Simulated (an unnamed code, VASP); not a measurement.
# GaN in two plane-wave programs, part 2 of 2

Wanted: the spread between two codes on one cell, functional and k mesh. The structure shown is the end of the unnamed-code relaxation below.

VASP 6.6.1 and the unnamed code.

So far: The structure; the unnamed code: relaxation, PBE; VASP: single point, PBE, pair 1.

## (3) VASP: single point, PBE, pair 1 (continued)

Level of this step: PBE; plane waves and PAW (Ga_d, N) (VASP).

Numbers of over 12 decimals in the logs are rounded to 6 here.

Parts of OUTCAR (step 3):

```text
ion  position               nearest neighbor table
   1  0.333  0.667  0.420-   2 1.85   2 1.85   2 1.85
   2  0.667  0.333  0.420-   1 1.85   1 1.85   1 1.85

  LATTYP: Found a hexagonal cell.
 ALAT       =     3.2121250345
 C/A-ratio  =     7.4094251452

 Subroutine GETGRP returns: Found 12 space group operations
 (whereof  6 operations were pure point group operations)

The static configuration has the point symmetry C_3v.
 The point group associated with its full space group is D_3h.

 Found     12 irreducible k-points:

   k-points           NKPTS =     12   k-points in BZ     NKDIM =     12   number of bands    NBANDS=     15

   dimension x,y,z NGX =    24 NGY =   24 NGZ =  180
   dimension x,y,z NGXF=    48 NGYF=   48 NGZF=  360

   ENCUT  =  520.0 eV  38.22 Ry    6.18 a.u.   5.97  5.97 44.25*2*pi/ulx,y,z

   NELECT =      18.0000    total number of electrons

 k-points in reciprocal lattice and weights: Automatic mesh
   0.00000000  0.00000000  0.00000000       0.012
   0.11111111 -0.00000000  0.00000000       0.074
   0.22222222 -0.00000000  0.00000000       0.074
   0.33333333  0.00000000  0.00000000       0.074
   0.44444444 -0.00000000  0.00000000       0.074
   0.11111111  0.11111111  0.00000000       0.074
   0.22222222  0.11111111  0.00000000       0.148
   0.33333333  0.11111111  0.00000000       0.148
   0.44444444  0.11111111  0.00000000       0.074
   0.22222222  0.22222222  0.00000000       0.074
   0.33333333  0.22222222  0.00000000       0.148
   0.33333333  0.33333333  0.00000000       0.025

 dipolmoment           0.000000      0.000000      0.000000 electrons x Angstroem

 average (electrostatic) potential at core
       1 -72.9546       2 -71.2587

 E-fermi :  -3.1174

 k-point     1 :       0.0000    0.0000    0.0000
  band No.  band energies     occupation
    ...
      5     -17.3224      2.00000
      6     -16.6503      2.00000
      7      -6.7655      2.00000
      8      -4.5051      2.00000
      9      -4.5051      2.00000
     10      -2.0396      0.00000
     11       0.5805      0.00000
     12       0.9216      0.00000
     13       1.3145      0.00000
     14       1.6020      0.00000
    ...

 k-point     2 :       0.1111   -0.0000    0.0000
  band No.  band energies     occupation
    ...
      5     -17.3245      2.00000
      6     -16.5825      2.00000
      7      -6.5722      2.00000
      8      -5.5103      2.00000
      9      -4.7486      2.00000
     10      -1.3229      0.00000
     11       0.7440      0.00000
     12       1.2068      0.00000
     13       1.5874      0.00000
     14       1.8076      0.00000
    ...

 k-point     3 :       0.2222   -0.0000    0.0000
  band No.  band energies     occupation
    ...
      5     -17.3299      2.00000
      6     -16.3624      2.00000
      7      -7.2697      2.00000
      8      -6.0297      2.00000
      9      -5.3126      2.00000
     10      -0.2761      0.00000
     11       1.0911      0.00000
     12       1.9590      0.00000
     13       2.3331      0.00000
     14       2.3936      0.00000
    ...

  Total       -0.0533713     -0.0533713     -0.0136653      0.0000000      0.0000000      0.0000000
  in kB       -0.4020924     -0.4020924     -0.1029527      0.0000000      0.0000000      0.0000000
  external PRESSURE =      -0.3023791 kB  Pullay stress =       0.0000000 kB

  energy-cutoff  :      520.00
  volume of cell :      212.66
      direct lattice vectors                 reciprocal lattice vectors
     3.212125035  0.000000000  0.000000000     0.311320384  0.179740908  0.000000000
    -1.606062517  2.781781880  0.000000000     0.000000000  0.359481815  0.000000000
     0.000000000  0.000000000 23.800000000     0.000000000  0.000000000  0.042016807

 POSITION                                       TOTAL-FORCE (eV/Angst)
 -----------------------------------------------------------------------------------
     -0.00000      1.85452     10.00000         0.000000      0.000000     -0.000000
      1.60606      0.92726     10.00000        -0.000000      0.000000      0.000000
 -----------------------------------------------------------------------------------
    total drift:                                0.000006     -0.000003     -0.000341

  FREE ENERGIE OF THE ION-ELECTRON SYSTEM (eV)
  ---------------------------------------------------
  free  energy   TOTEN  =       -11.4544915032 eV

  energy  without entropy=      -11.4544915032  energy(sigma->0) =      -11.45449150

 vacuum level on the upper side and lower side of the slab         1.102         1.102

 total charge
# of ion       s       p       d       tot
------------------------------------------
    1        0.834   0.896  10.155  11.885
    2        1.220   2.509   0.000   3.729
--------------------------------------------------
tot          2.054   3.405  10.155  15.614

[... 3 further parts left out ...]
```

The run ends at a pressure of -0.03 GPa.

## (4) Differences

Known differences besides the potentials themselves: fixed occupations in the unnamed code, narrow Gaussian smearing in VASP; the unnamed code cuts the interaction across the vacuum, VASP repeats the sheet with a dipole correction (LDIPOL); the cutoff is 420 eV in the unnamed code and 520 eV in VASP. Total energies have different zeros and are not compared.

Compared:

| quantity | unnamed code | VASP | difference |
| --- | --- | --- | --- |
| gap on the k mesh (eV) | 2.155 | 2.155 | 0.000 |

A gap on the mesh is an upper bound, since the band edges may lie between its points. Where the cell holds vacuum, a pressure given here is an average over it and none of the material.

## (5) the unnamed code: relaxation, PBE

This run makes the geometry at which the two programs are then compared.

The structure compared here is the end of the unnamed-code relaxation.

The input, input.yaml:

```yaml
crystal:
  lattice:
    - [3.25, 0.0, 0.0]
    - [-1.625, 2.81458, 0.0]
    - [0.0, 0.0, 20.0]
  atoms:
    - { symbol: Ga, position: [0.333333, 0.666667, 0.5] }
    - { symbol: "N", position: [0.666667, 0.333333, 0.5] }
  periodic: [true, true, false]
kpoints:
  mp_grid: { grid: [9, 9, 1] }
hamiltonian:
  xc: pbe
  pseudopotentials: { kind: paw, paw: { folder: soft_1 } }
scf:
  occupations: { method: gaussian, width: 0.02 }
output:
  forces: true
  stress: true
  eigenvalues: true
  write_density: true
  write_potential: true
  elf: true
  volumetric_format: npy
relax:
  adjacent_minimum: "off"
  f_tol: 0.005
  max_steps: 80
  cell: { stress_2d_tol: 0.02 }
```

On the command line:

```console
dft run input.yaml --threads 4 --pin off --max-ram 16384MiB --backend cpu --events-out ev --progress --plain --runs-dir out
```

What it wrote:

```text
[...]
° read free of the cell's end (the report's vacuum.weakly_bound_levels)
--- Relaxed structure (4 steps of the walk, 4 accepted, 1 SCFs on fresh bases) ---
[...]
cell:  # Å, volume = 212.6983 Å³
    - [3.212389, 0.0, 0.0]
    - [-1.606195, 2.782011, 0.0]
    - [0.0, 0.0, 23.8]
  atoms:
    - { symbol: Ga, position: [0.333333, 0.666667, 0.420168] }
    - { symbol: N, position: [0.666667, 0.333333, 0.420168] }
[key lines of the parts left out:]
SCF converged after 7 iterations
Free energy (F): -4167.211814 eV
Fermi energy:    -4.216990 eV
P = ½ c Tr σ = -0.0163 N/m
```

Run time: 3 s. Hardware: 4 threads of AMD EPYC 9R45 (Zen 5), shared host; peak memory 0.53 GiB.

## (6) VASP: single point, PBE, pair 2

The same cell, functional, mesh and smearing now go to VASP, with its own data sets.

The input, INCAR:

```
SYSTEM = GaN
PREC = Accurate
ENCUT = 520
EDIFF = 1E-06
NELM = 120
ISMEAR = 0
SIGMA = 0.02
LREAL = .FALSE.
ALGO = Normal
GGA = PE
NBANDS = 15
LORBIT = 11
LWAVE = .FALSE.
LCHARG = .FALSE.
ISIF = 2
LDIPOL = .TRUE.
IDIPOL = 3
DIPOL = 0.5 0.5 0.42
LVHAR = .TRUE.
LASPH = .TRUE.
GGA_COMPAT = .FALSE.
EFERMI = MIDGAP
NELMDL = -8
KPAR = 2
```

The input, POSCAR:

```
GaN
1.0
    3.2123894778      0.0000000000      0.0000000000
   -1.6061947389      2.7820108947      0.0000000000
    0.0000000000      0.0000000000     23.8000000000
Ga N
1 1
Direct
    0.3333333333      0.6666666667      0.4201680672
    0.6666666667      0.3333333333      0.4201680672
```

The input, KPOINTS:

```
Automatic mesh
0
Gamma
9 9 1
0 0 0
```

Potentials, in the order of the species: Ga_d and N (PBE family, release 64).

On the command line:

```console
mpirun -np 2 vasp_std
```

What it wrote:

```text
[... set-up lines as in an earlier step ...]
 entering main loop
       N       E                     dE             d eps       ncg     rms          rms(c)
DAV:   1     0.111232975122E+03    0.11123E+03   -0.77089E+03   384   0.959E+02
DAV:   2     0.660362840650E+01   -0.10463E+03   -0.95339E+02   459   0.213E+02
DAV:   3    -0.134426035612E+02   -0.20046E+02   -0.19684E+02   447   0.872E+01
DAV:   4    -0.143550719833E+02   -0.91247E+00   -0.91120E+00   466   0.231E+01
[...]
DAV:  26    -0.114544794764E+02   -0.11913E-04   -0.69859E-07   366   0.878E-03    0.340E-03
DAV:  27    -0.114544816477E+02   -0.21713E-05   -0.47205E-07   327   0.115E-02    0.615E-04
DAV:  28    -0.114544825409E+02   -0.89319E-06   -0.25962E-07   327   0.363E-03
   1 F= -.11454483E+02 E0= -.11454483E+02  d E =0.000000E+00
```

Hardware: 2 MPI ranks of Intel Xeon Platinum 8375C at 2.90GHz (Ice Lake), shared host.

Parts of OUTCAR (step 6):

```text
  Total       -0.0618108     -0.0618108     -0.0133313      0.0000000      0.0000000      0.0000000
  in kB       -0.4655979     -0.4655979     -0.1004197      0.0000000      0.0000000      0.0000000
  external PRESSURE =      -0.3438718 kB  Pullay stress =       0.0000000 kB

 POSITION                                       TOTAL-FORCE (eV/Angst)
 -----------------------------------------------------------------------------------
     -0.00000      1.85467     10.00000        -0.000000      0.000000     -0.000000
      1.60619      0.92734     10.00000         0.000000      0.000000      0.000000
 -----------------------------------------------------------------------------------
    total drift:                                0.000006     -0.000003     -0.000340

  FREE ENERGIE OF THE ION-ELECTRON SYSTEM (eV)
  ---------------------------------------------------
  free  energy   TOTEN  =       -11.4544825409 eV

  energy  without entropy=      -11.4544825409  energy(sigma->0) =      -11.45448254

[... 1 part as in an earlier step ...]

[... 2 further parts left out ...]
[key lines of the parts left out:]
E-fermi :  -3.1183
```

The run ends at a pressure of -0.03 GPa.

## (7) Comparison

What differs besides the data sets and the points named for the pairs above, as far as they apply: the unnamed code takes its cutoff from its data sets, VASP runs at 520 eV. Total energies have different zeros and are not compared.

Both answers:

| quantity | unnamed code | VASP | difference |
| --- | --- | --- | --- |
| gap on the k mesh (eV) | 2.154 | 2.154 | 0.000 |

A gap on the mesh is an upper bound, since the band edges may lie between its points. Where the cell holds vacuum, a pressure given here is an average over it and none of the material.

## (8) Summary of results

* difference in gap on the k mesh (single point, PBE, pair 1): 0 eV
* difference in gap on the k mesh (single point, PBE, pair 2): 3.0e-5 eV

**Reading.** The difference in gap on the k mesh is 3.0e-5 eV (single point, PBE, pair 2), within the 0.08 eV picked in this series as the mark of a large difference. How closely two codes agree says nothing of how well the functional describes the real material.

[Lines on the potential files, build, host, timing and source positions are cut from VASP's logs without a mark.]

[Logs are printed without paths, hosts, clocks, repeated set-up lines and the standing remarks that a program may print on its own settings, such as how far it seeks lower states.]

[Hosts, paths, dates, database ids (printed as entryN), source tags and the programs' standing remarks are cut or masked in the printed files.]

[VASP runs that did not converge can be left out without a line of their own.]
